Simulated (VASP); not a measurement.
Given:

```
AlN
1.0
    1.58833    -2.72520     0.00000
    1.58833     2.72520     0.00000
    0.00000     0.00000     4.88208
Al N
2 2
Cartesian
  1.58833  -0.90840   2.44104
  1.58833   0.90840   0.00000
  1.58833  -0.90840   4.30600
  1.66392   0.90840   1.86495
```

Calculation: PBE GGA, VASP's PBE PAW potentials (set 64) (plane waves; VASP). Settings: 520 eV cut-off, 7×7×4 Γ-centred mesh, Gaussian smearing of 0.050 eV, potentials Al N.

**Question.** Estimate the energy per atom (σ→0), pressure.

**Answer.** 
```
Quantity                       Result
---------------------  --------------
energy per atom (σ→0)  -7.423 eV/atom
pressure                     1.53 GPa
```

Total energies compare only between runs with the same potentials, cut-off and functional.

The compound is AlN in the wurtzite structure. The cell was not relaxed at this level, atoms are displaced from their ideal sites.
